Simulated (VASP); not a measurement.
# CoPd in VASP: further runs

The runs below take CoPd through single point, with PBE.

Everything below comes from runs of VASP 6.6.1. Logs are shortened: lines on timing, memory, paths and dates and some standing lists are left out, and cuts for length are marked.

## (1) The cell of the first run

The cell holds a slab with vacuum, 2 atoms: a = 2.698 Å, b = 2.698 Å, c = 15.763 Å, α = 90.00°, β = 90.00°, γ = 90.00°.

## (2) Single point, PBE, collinear spin, ferromagnetic start

The input, INCAR:

```
ALGO = Normal
EDIFF = 1E-6
ENCUT = 520
GGA = PE
ISIF = 2
ISMEAR = -1
ISPIN = 2
LASPH = T
LCHARG = F
LMAXMIX = 4
LORBIT = 11
LREAL = F
LWAVE = F
MAGMOM = 0 2.1
NBANDS = 20
NELM = 150
PREC = Accurate
SIGMA = 0.1
```

The input, KPOINTS:

```
k-points
0
Gamma
  12 12 1
```

The input, POSCAR:

```
CoPd
1.0
    2.6977116600      0.0000000000      0.0000000000
    0.0000000000      2.6977116600      0.0000000000
    0.0000000000      0.0000000000     15.7632430000
Pd Co
1 1
Direct
    0.0000000000      0.0000000000      0.4440710000
    0.5000000000      0.5000000000      0.5559290000
```

Potentials or basis: VASP PAW PBE potentials, release 64 (Pd, Co).

The run is started by

```console
cat potpaw_PBE.64/Pd/POTCAR potpaw_PBE.64/Co/POTCAR > POTCAR
mpirun -np 1 vasp_std > vasp.out
```

OUTCAR:

```text
EDIFF = 1E-6
   ENCUT = 520
   GGA = PE
   ISIF = 2
   ISMEAR = -1
   ISPIN = 2
   LASPH = T
   LORBIT = 11
   LREAL = F
   NELM = 150
   PREC = Accurate

 ion  position               nearest neighbor table
   1  0.000  0.000  0.444-   2 2.60   2 2.60   2 2.60   2 2.60
   2  0.500  0.500  0.556-   1 2.60   1 2.60   1 2.60   1 2.60

  LATTYP: Found a simple tetragonal cell.
 ALAT       =     2.6977116600
 C/A-ratio  =     5.8431904468

  Lattice vectors:

 A1 = (   2.6977116600,   0.0000000000,   0.0000000000)
 A2 = (   0.0000000000,   2.6977116600,   0.0000000000)
 A3 = (   0.0000000000,   0.0000000000,  15.7632430000)

Analysis of symmetry for initial positions (statically):
=====================================================================
 Subroutine PRICEL returns:
 Original cell was already a primitive cell.

 Routine SETGRP: Setting up the symmetry group for a
 simple tetragonal supercell.

 Subroutine GETGRP returns: Found  8 space group operations
 (whereof  8 operations were pure point group operations)
 out of a pool of 16 trial point group operations.

The static configuration has the point symmetry C_4v.

Analysis of symmetry for dynamics (positions and initial velocities):
=====================================================================
 Subroutine PRICEL returns:
 Original cell was already a primitive cell.

 Routine SETGRP: Setting up the symmetry group for a
 simple tetragonal supercell.

 Subroutine GETGRP returns: Found  8 space group operations
 (whereof  8 operations were pure point group operations)
 out of a pool of 16 trial point group operations.

The dynamic configuration has the point symmetry C_4v.

Analysis of structural, dynamic, and magnetic symmetry:
=====================================================================
 Subroutine PRICEL returns:
 Original cell was already a primitive cell.

 Routine SETGRP: Setting up the symmetry group for a
 simple tetragonal supercell.

 Subroutine GETGRP returns: Found  8 space group operations
 (whereof  8 operations were pure point group operations)
 out of a pool of 16 trial point group operations.

The overall configuration has the point symmetry C_4v.

 Subroutine INISYM returns: Found  8 space group operations
 (whereof  8 operations are pure point group operations),
 and found     1 'primitive' translations

----------------------------------------------------------------------------------------

                                     Primitive cell

  volume of cell :     114.7193

  direct lattice vectors                    reciprocal lattice vectors
     2.697711660  0.000000000  0.000000000     0.370684538  0.000000000  0.000000000
     0.000000000  2.697711660  0.000000000     0.000000000  0.370684538  0.000000000
     0.000000000  0.000000000 15.763243000     0.000000000  0.000000000  0.063438723

  length of vectors
     2.697711660  2.697711660 15.763243000     0.370684538  0.370684538  0.063438723

  position of ions in fractional coordinates (direct lattice)
     0.000000000  0.000000000  0.444071000
     0.500000000  0.500000000  0.555929000

  ion indices of the primitive-cell ions
   primitive index   ion index
                 1           1
                 2           2

----------------------------------------------------------------------------------------

 KPOINTS: k-points

Automatic generation of k-mesh.
 Grid dimensions read from file:
 generate k-points for:   12   12    1

 Generating k-lattice:

  Cartesian coordinates                     Fractional coordinates (reciprocal lattice)
     0.030890378  0.000000000  0.000000000     0.083333333  0.000000000  0.000000000
     0.000000000  0.030890378  0.000000000     0.000000000  0.083333333  0.000000000
     0.000000000  0.000000000  0.063438723     0.000000000  0.000000000  1.000000000

  Length of vectors
     0.030890378  0.030890378  0.063438723

  Shift w.r.t. Gamma in fractional coordinates (k-lattice)
     0.000000000  0.000000000  0.000000000

 Subroutine IBZKPT returns following result:
 ===========================================

 Found     28 irreducible k-points:

 Following reciprocal coordinates:
            Coordinates               Weight
  0.000000  0.000000  0.000000      1.000000
  0.083333  0.000000  0.000000      4.000000
  0.166667  0.000000  0.000000      4.000000
  0.250000  0.000000  0.000000      4.000000
  0.333333  0.000000  0.000000      4.000000
  0.416667  0.000000  0.000000      4.000000
[... 16 lines left out ...]
  0.333333  0.333333  0.000000      4.000000
  0.416667  0.333333  0.000000      8.000000
 [... further k-points ...]
   k-points           NKPTS =     28   k-points in BZ     NKDIM =     28   number of bands    NBANDS=     20
   number of dos      NEDOS =    301   number of ions     NIONS =      2
   total plane-waves  NPLWV =  48000
   dimension x,y,z NGX =    20 NGY =   20 NGZ =  120
   dimension x,y,z NGXF=    40 NGYF=   40 NGZF=  240
   ions per type =               1   1
   NGX,Y,Z   is equivalent  to a cutoff of  12.32, 12.32, 12.66 a.u.
   NGXF,Y,Z  is equivalent  to a cutoff of  24.65, 24.65, 25.31 a.u.
 SYSTEM =  unknown system
   PREC   = accura    normal or accurate (medium, high low for compatibility)
   ISTART =      0    job   : 0-new  1-cont  2-samecut
   ICHARG =      2    charge: 1-file 2-atom 10-const
   ISPIN  =      2    spin polarized calculation?
   LNONCOLLINEAR =      F non collinear calculations
   LSORBIT =      F    spin-orbit coupling
   LASPH  =      T    aspherical Exc in radial PAW
   ENCUT  =  520.0 eV  38.22 Ry    6.18 a.u.   5.02  5.02 29.31*2*pi/ulx,y,z
   NELM   =    150;   NELMIN=  2; NELMDL= -5     # of ELM steps
   EDIFF  = 0.1E-05   stopping-criterion for ELM
   LREAL  =      F    real-space projection
   EDIFFG = 0.1E-04   stopping-criterion for IOM
   NSW    =      0    number of steps for IOM
   IBRION =     -1    ionic relax: 0-MD 1-quasi-New 2-CG
   NFREE  =      0    steps in history (QN), initial steepest desc. (CG)
   ISIF   =      2    stress and relaxation
   ISYM   =      2    0-nonsym 1-usesym 2-fastsym
   POTIM  = 0.5000    time-step for ionic-motion
   TEBEG  =    0.0;   TEEND  =   0.0 temperature during run
   PSTRESS=    0.0 pullay stress
   NELECT =      19.0000    total number of electrons
   NUPDOWN=      -1.0000    fix difference up-down
   EMIN   =  10.00;   EMAX   =-10.00  energy-range for DOS
   EFERMI =   0.00;   METHOD = LEGACY
   ISMEAR =    -1;   SIGMA  =   0.10  broadening in eV -4-tet -1-fermi 0-gaus
   EFERMI_NEDOS =   21; number of points for ismear=-14 and -15
   IALGO  =     38    algorithm
   IMIX   =      4    mixing-type and parameters
     AMIX     =   0.40;   BMIX     =  1.00
     AMIX_MAG =   1.60;   BMIX_MAG =  1.00
  volume/ion in A,a.u.               =      57.36       387.08
  Fermi-wavevector in a.u.,A,eV,Ry     =   0.899043  1.698945 10.997295  0.808278
  Thomas-Fermi vector in A             =   2.021828
   LORBIT       =     11    0 simple, 1 ext, 2 COOP (PROOUT), +10 PAW based schemes
   GGA     = PE    functional components
   LHFCALC =     F    Hartree Fock is set to
   AEXX    =    0.0000 exact exchange contribution
   IVDW    =     0    specifies the selected vdW correction
   LEPSILON=     F    determine dielectric tensor
   LRPA    =     F    only Hartree local field effects (RPA)
 spin polarized calculation
  energy-cutoff  :      520.00
  volume of cell :      114.72
 maximum number of plane-waves:      3119
   NGX = 11   NGY = 11   NGZ = 59

 number of electron      18.9999996 magnetization       2.3611051

 Free energy of the ion-electron system (eV)
  ---------------------------------------------------
  ext. energy  EPLUGINS =         0.00000000
  ---------------------------------------------------
  free energy    TOTEN  =       -10.45095681 eV

  energy without entropy =      -10.35034494  energy(sigma->0) =      -10.40065088

 E-fermi :  -1.3079     XC(G=0):  -4.2396

 val. band max:       -1.3444930558   @ k =   0.2500   0.1667   0.0000
 cond. band min:      -1.2926791103   @ k =   0.2500   0.2500   0.0000
 fundamental gap:      0.0518139455
 Fermi energy:        -1.3079490393

 spin component 1

 k-point     1 :       0.0000    0.0000    0.0000
  band No.  band energies     occupation
      1      -7.5683      1.00000
      2      -6.0286      1.00000
      3      -5.9232      1.00000
      4      -4.2489      1.00000
      5      -3.7367      1.00000
      6      -3.7367      1.00000
[... 12 lines left out ...]
     19      10.7067      0.00000
     20      13.4061      0.00000
[... 507 lines left out ...]
 k-point    24 :       0.4167    0.3333    0.0000
  band No.  band energies     occupation
      1      -5.7519      1.00000
      2      -5.3090      1.00000
      3      -5.2063      1.00000
      4      -5.1544      1.00000
      5      -3.3424      1.00000
      6      -3.1716      1.00000
[... 12 lines left out ...]
     19      10.6832      0.00000
     20      11.4347      0.00000

 [... further k-points ...]

 spin component 2

 k-point     1 :       0.0000    0.0000    0.0000
  band No.  band energies     occupation
      1      -7.4896      1.00000
      2      -5.6378      1.00000
      3      -5.6263      1.00000
      4      -2.9031      1.00000
      5      -2.8127      1.00000
      6      -2.8127      1.00000
[... 12 lines left out ...]
     19      10.8519      0.00000
     20      13.6692      0.00000
[... 507 lines left out ...]
 k-point    24 :       0.4167    0.3333    0.0000
  band No.  band energies     occupation
      1      -5.4826      1.00000
      2      -4.8081      1.00000
      3      -4.5236      1.00000
      4      -3.8991      1.00000
      5      -2.3770      0.99998
      6      -1.7691      0.99016
[... 12 lines left out ...]
     19      10.7957      0.00000
     20      11.5925      0.00000

 [... further k-points ...]

------------------------ aborting loop because EDIFF is reached ----------------------------------------

  FORCE on cell =-STRESS in cart. coord.  units (eV):
  Direction    XX          YY          ZZ          XY          YZ          ZX
  --------------------------------------------------------------------------------------
  -------------------------------------------------------------------------------------
  Total       -1.8841363     -1.8841363     -0.6291616      0.0000000     -0.0000000     -0.0000000
  in kB      -26.3139633    -26.3139633     -8.7869095      0.0000000     -0.0000000     -0.0000000
  external PRESSURE =     -20.4716121 kB  Pullay stress =       0.0000000 kB

 VOLUME and BASIS-vectors are now :
 -----------------------------------------------------------------------------
  energy-cutoff  :      520.00
  volume of cell :      114.72
      direct lattice vectors                 reciprocal lattice vectors
     2.697711660  0.000000000  0.000000000     0.370684538  0.000000000  0.000000000
     0.000000000  2.697711660  0.000000000     0.000000000  0.370684538  0.000000000
     0.000000000  0.000000000 15.763243000     0.000000000  0.000000000  0.063438723

 POSITION                                       TOTAL-FORCE (eV/Angst)
 -----------------------------------------------------------------------------------
      0.00000      0.00000      7.00000         0.000000      0.000000      0.352701
      1.34886      1.34886      8.76324        -0.000000      0.000000     -0.352701
 -----------------------------------------------------------------------------------
    total drift:                               -0.000000      0.000000     -0.000169

  FREE ENERGIE OF THE ION-ELECTRON SYSTEM (eV)
  ---------------------------------------------------
  free  energy   TOTEN  =       -10.4509568061 eV

  energy  without entropy=      -10.3503449441  energy(sigma->0) =      -10.40065088

 total charge

# of ion       s       p       d       tot
------------------------------------------
    1        0.501   0.370   8.532   9.402
    2        0.405   0.287   7.153   7.845
--------------------------------------------------
tot          0.906   0.657  15.685  17.247

 magnetization (x)

# of ion       s       p       d       tot
------------------------------------------
    1       -0.011  -0.019   0.323   0.293
    2        0.006  -0.011   2.080   2.075
--------------------------------------------------
tot         -0.005  -0.030   2.403   2.368
```

Wall time 2 min (1 thread of Intel Xeon 6975P-C (Granite Rapids), shared host); peak memory 0.31 GiB.

What came out:

| Quantity | Value |
| --- | --- |
| Free energy | -10.4510 eV |
| Largest force | 0.353 eV/Å |
| Net moment | 2.36 μB per cell |
| Site moments | Pd +0.29; Co +2.08 μB |
| Valence electrons inside the program's atomic spheres | Pd 9.40; Co 7.84 |

Forces in eV/Å, atoms in the order of the input:
```
Pd   0.000  0.000  0.353
Co   0.000  0.000 -0.353
```

## (3) Single point, PBE, collinear spin, antiferromagnetic start

The input, INCAR:

```
  ALGO = Normal
  EDIFF = 1E-6
  ENCUT = 520
  GGA = PE
  ISIF = 2
  ISMEAR = -1
  ISPIN = 2
  LASPH = True
  LCHARG = False
  LMAXMIX = 4
  LORBIT = 11
  LREAL = False
  LWAVE = False
  MAGMOM = 0 0 2.1 -2.1
  NBANDS = 31
  NELM = 150
  PREC = Accurate
  SIGMA = 0.1
```

The input, KPOINTS:

```
k-points
0
Gamma
  12 6 1
```

The input, POSCAR:

```
CoPd
1.0
    2.7527670000      0.0000000000      0.0000000000
    0.0000000000      5.5055340000      0.0000000000
    0.0000000000      0.0000000000     15.7632430000
Pd Co
2 2
Direct
    0.0000000000      0.0000000000      0.4440710000
    0.0000000000      0.5000000000      0.4440710000
    0.5000000000      0.2500000000      0.5559290000
    0.5000000000      0.7500000000      0.5559290000
```

Potentials or basis: VASP PAW PBE potentials, release 64 (Pd, Co).

The run is started by

```console
cat potpaw_PBE.64/Pd/POTCAR potpaw_PBE.64/Co/POTCAR > POTCAR
mpirun -np 1 vasp_std > vasp.out
```

Wall time 9 min (1 thread of Intel Xeon 6975P-C (Granite Rapids), shared host); peak memory 0.55 GiB.

Results (log left out):

* Free energy: -20.3902 eV
* Largest force: 0.591 eV/Å
* Band gap on the k mesh: zero (filled and empty bands overlap)
* Net moment: 0.00 μB per cell
* Site moments: Pd +0.00; Co +2.03, -2.03 μB
* Valence electrons inside the program's atomic spheres: Pd 9.33; Co 7.81

Forces on the atoms (eV/Å):
```
Pd   0.000  0.000  0.591
Pd   0.000  0.000  0.591
Co   0.000  0.000 -0.591
Co   0.000  0.000 -0.591
```

Levels at points of the mesh, in eV from the Fermi level:
Spin up:
| k point | band 16 | band 17 | band 18 | band 19 | band 20 | band 21 | band 22 | band 23 |
| --- | --- | --- | --- | --- | --- | --- | --- | --- |
| (0.00, 0.00, 0.00) | -0.96 | -0.91 | -0.58 | -0.47 | 0.20 | 0.43 | 0.62 | 1.32 |
| (0.50, 0.00, 0.00) | -0.17 | -0.08 | 0.12 | 0.35 | 0.39 | 1.45 | 1.47 | 3.88 |
| (0.00, 0.50, 0.00) | -1.01 | -0.98 | -0.80 | -0.49 | -0.46 | 0.49 | 0.59 | 0.61 |
| (0.50, 0.50, 0.00) | -0.56 | -0.23 | -0.10 | 0.13 | 0.24 | 2.51 | 2.78 | 2.91 |
Spin down:
```
           k point  band 15  band 16  band 17  band 18  band 19  band 20  band 21  band 22  band 23  band 24
(0.00, 0.00, 0.00)    -1.02    -0.96    -0.91    -0.58    -0.47     0.20     0.43     0.62     1.32     1.44
(0.50, 0.00, 0.00)    -0.45    -0.17    -0.08     0.12     0.35     0.39     1.45     1.47     3.88     4.34
(0.00, 0.50, 0.00)    -1.29    -1.01    -0.98    -0.80    -0.49    -0.46     0.49     0.59     0.61     0.67
(0.50, 0.50, 0.00)    -1.08    -0.56    -0.23    -0.10     0.13     0.24     2.51     2.78     2.91     2.91
```
